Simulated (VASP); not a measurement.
Method: PBE GGA with D4 dispersion, VASP's PBE PAW potentials (set 64) (plane waves; VASP).

VASP ran on this input.

INCAR:
```
SYSTEM = HfS2
PREC = Accurate
ENCUT = 520
EDIFF = 1E-7
NELM = 100
ALGO = Normal
LREAL = .FALSE.
LASPH = .TRUE.
ISMEAR = 0
SIGMA = 0.05
GGA = PE
IVDW = 13
LMAXMIX = 6
LWAVE = .FALSE.
LCHARG = .FALSE.
ISIF = 4
IBRION = 2
NSW = 30
EDIFFG = -0.01
```

POSCAR:
```
HfS2
1.0
  1.7877863474  -3.0965365765   0.0000000000
  1.7877863474   3.0965365765   0.0000000000
  0.0000000000   0.0000000000   5.7620590020
Hf S
1 2
direct
  0.0000000000   0.0000000000   1.0000000000
  0.3333330000   0.6666670000   0.2489216306
  0.6666670000   0.3333330000   0.7510783694
```

KPOINTS:
```
kpoints
0
Gamma
7 7 4
0 0 0
```

POTCAR, in this order: Hf_pv S (PBE.64 set). Program: vasp_std.

The resulting files:

### OSZICAR
```
       N       E                     dE             d eps       ncg     rms          rms(c)
DAV:   1     0.977635009828E+02    0.97764E+02   -0.11205E+04   840   0.131E+03
DAV:   2    -0.189029291029E+02   -0.11667E+03   -0.11478E+03  1106   0.264E+02
DAV:   3    -0.244614086681E+02   -0.55585E+01   -0.55497E+01  1148   0.521E+01
DAV:   4    -0.245246308519E+02   -0.63222E-01   -0.63208E-01  1115   0.657E+00
DAV:   5    -0.245260301520E+02   -0.13993E-02   -0.13991E-02  1197   0.876E-01    0.532E+01
DAV:   6    -0.229294103824E+02    0.15966E+01   -0.51874E+00   994   0.117E+01    0.388E+01
DAV:   7    -0.228919624910E+02    0.37448E-01   -0.18283E+00  1134   0.851E+00    0.340E+00
DAV:   8    -0.228291264444E+02    0.62836E-01   -0.29883E-01  1001   0.351E+00    0.190E+00
DAV:   9    -0.228263379713E+02    0.27885E-02   -0.31653E-02  1164   0.114E+00    0.833E-01
DAV:  10    -0.228263733018E+02   -0.35331E-04   -0.28151E-03  1099   0.318E-01    0.366E-01
DAV:  11    -0.228264622754E+02   -0.88974E-04   -0.63469E-04  1079   0.154E-01    0.354E-01
DAV:  12    -0.228264238037E+02    0.38472E-04   -0.14983E-04  1050   0.688E-02    0.741E-02
DAV:  13    -0.228264247413E+02   -0.93752E-06   -0.84763E-06  1176   0.213E-02    0.103E-02
DAV:  14    -0.228264250131E+02   -0.27187E-06   -0.11287E-06  1172   0.692E-03    0.312E-03
DAV:  15    -0.228264250199E+02   -0.67530E-08   -0.47052E-08   798   0.165E-03
   1 F= -.23681444E+02 E0= -.23681444E+02  d E =-.236814E+02
       N       E                     dE             d eps       ncg     rms          rms(c)
DAV:   1    -0.228339048419E+02   -0.74798E-02   -0.82037E-01   840   0.474E+00    0.120E+00
DAV:   2    -0.228363203741E+02   -0.24155E-02   -0.37488E-02  1071   0.122E+00    0.672E-01
DAV:   3    -0.228361438291E+02    0.17655E-03   -0.11426E-03  1078   0.223E-01    0.247E-01
DAV:   4    -0.228361336884E+02    0.10141E-04   -0.23819E-04  1113   0.862E-02    0.872E-02
DAV:   5    -0.228361333475E+02    0.34087E-06   -0.97904E-06  1092   0.208E-02    0.206E-02
DAV:   6    -0.228361316985E+02    0.16490E-05   -0.64717E-06  1092   0.144E-02    0.141E-02
DAV:   7    -0.228361317984E+02   -0.99903E-07   -0.94374E-07  1148   0.528E-03
   2 F= -.23691266E+02 E0= -.23691266E+02  d E =-.982215E-02
       N       E                     dE             d eps       ncg     rms          rms(c)
DAV:   1    -0.228368120822E+02   -0.68038E-03   -0.33096E-01   854   0.301E+00    0.760E-01
DAV:   2    -0.228377869145E+02   -0.97483E-03   -0.15150E-02  1064   0.770E-01    0.420E-01
DAV:   3    -0.228377181255E+02    0.68789E-04   -0.42779E-04  1092   0.138E-01    0.159E-01
DAV:   4    -0.228377123923E+02    0.57333E-05   -0.94022E-05  1099   0.535E-02    0.544E-02
DAV:   5    -0.228377119004E+02    0.49189E-06   -0.34670E-06  1085   0.126E-02    0.134E-02
DAV:   6    -0.228377112621E+02    0.63823E-06   -0.29385E-06  1036   0.958E-03    0.885E-03
DAV:   7    -0.228377113176E+02   -0.55431E-07   -0.30202E-07  1085   0.312E-03
   3 F= -.23692904E+02 E0= -.23692904E+02  d E =-.114606E-01
       N       E                     dE             d eps       ncg     rms          rms(c)
DAV:   1    -0.228415524085E+02   -0.38411E-02   -0.18729E-01   847   0.300E+00    0.486E-01
DAV:   2    -0.228391027826E+02    0.24496E-02   -0.10594E-02  1085   0.692E-01    0.213E-01
DAV:   3    -0.228387764332E+02    0.32635E-03   -0.89173E-04  1184   0.180E-01    0.985E-02
DAV:   4    -0.228386904176E+02    0.86016E-04   -0.15983E-04  1118   0.783E-02    0.585E-02
DAV:   5    -0.228386715398E+02    0.18878E-04   -0.51617E-05  1057   0.452E-02    0.247E-02
DAV:   6    -0.228386726721E+02   -0.11323E-05   -0.54379E-06  1036   0.159E-02    0.118E-02
DAV:   7    -0.228386729868E+02   -0.31467E-06   -0.10308E-06  1064   0.594E-03    0.433E-03
DAV:   8    -0.228386729924E+02   -0.55438E-08   -0.96001E-08   609   0.211E-03
   4 F= -.23694058E+02 E0= -.23694058E+02  d E =-.115434E-02
       N       E                     dE             d eps       ncg     rms          rms(c)
DAV:   1    -0.228398087425E+02   -0.11358E-02   -0.69163E-02   854   0.183E+00    0.296E-01
DAV:   2    -0.228389089115E+02    0.89983E-03   -0.39029E-03  1078   0.419E-01    0.130E-01
DAV:   3    -0.228387879608E+02    0.12095E-03   -0.32494E-04  1198   0.108E-01    0.600E-02
DAV:   4    -0.228387556633E+02    0.32297E-04   -0.58792E-05  1103   0.474E-02    0.356E-02
DAV:   5    -0.228387487550E+02    0.69084E-05   -0.18672E-05  1099   0.272E-02    0.151E-02
DAV:   6    -0.228387492091E+02   -0.45415E-06   -0.19766E-06  1029   0.957E-03    0.703E-03
DAV:   7    -0.228387493392E+02   -0.13007E-06   -0.36826E-07   952   0.356E-03    0.257E-03
DAV:   8    -0.228387493370E+02    0.21766E-08   -0.35673E-08   518   0.130E-03
   5 F= -.23694246E+02 E0= -.23694246E+02  d E =-.134203E-02
```

OUTCAR:
```
------------------------ aborting loop because EDIFF is reached ----------------------------------------
  Edisp (eV):   -0.85550
  FORCE on cell =-STRESS in cart. coord.  units (eV):
  Direction    XX          YY          ZZ          XY          YZ          ZX
  --------------------------------------------------------------------------------------
  Total       0.45408     0.45408     0.45227     0.00000    -0.00000    -0.00000
  in kB      11.40370    11.40370    11.35815     0.00000    -0.00000    -0.00000
  external pressure =       11.39 kB  Pullay stress =        0.00 kB
  volume of cell :       63.80
      direct lattice vectors                 reciprocal lattice vectors
     1.796021345 -3.110799983 -0.000000000     0.278393128 -0.160730360  0.000000000
     1.796021345  3.110799983  0.000000000     0.278393128  0.160730360 -0.000000000
     0.000000000  0.000000000  5.709340571     0.000000000 -0.000000000  0.175151576
  FREE ENERGIE OF THE ION-ELECTRON SYSTEM (eV)
  ---------------------------------------------------
  free  energy   TOTEN  =       -23.6942461622 eV

  energy  without entropy=      -23.6942461622  energy(sigma->0) =      -23.69424616

 reached required accuracy - stopping structural energy minimisation
```
(Selected blocks of OUTCAR.)

**CONTCAR**
```
HfS2
   1.00000000000000
     1.7960213446649875   -3.1107999831600699   -0.0000000000000000
     1.7960213446649875    3.1107999831600699    0.0000000000000000
     0.0000000000000000    0.0000000000000000    5.7093405709763454
  Hf              S
     1     2
Direct
     0.0000000000000000    0.0000000000000000    0.0000000000000000
     0.3333330000000032    0.6666669999999968    0.2546380617860931
     0.6666669999999968    0.3333330000000032    0.7453619382139069
```

The compound is HfS2 in the 1T layered structure. This cell is one point of a volume scan, at 0.97 of the reference volume. Symmetry was kept, so distortions that lower it aren't found.
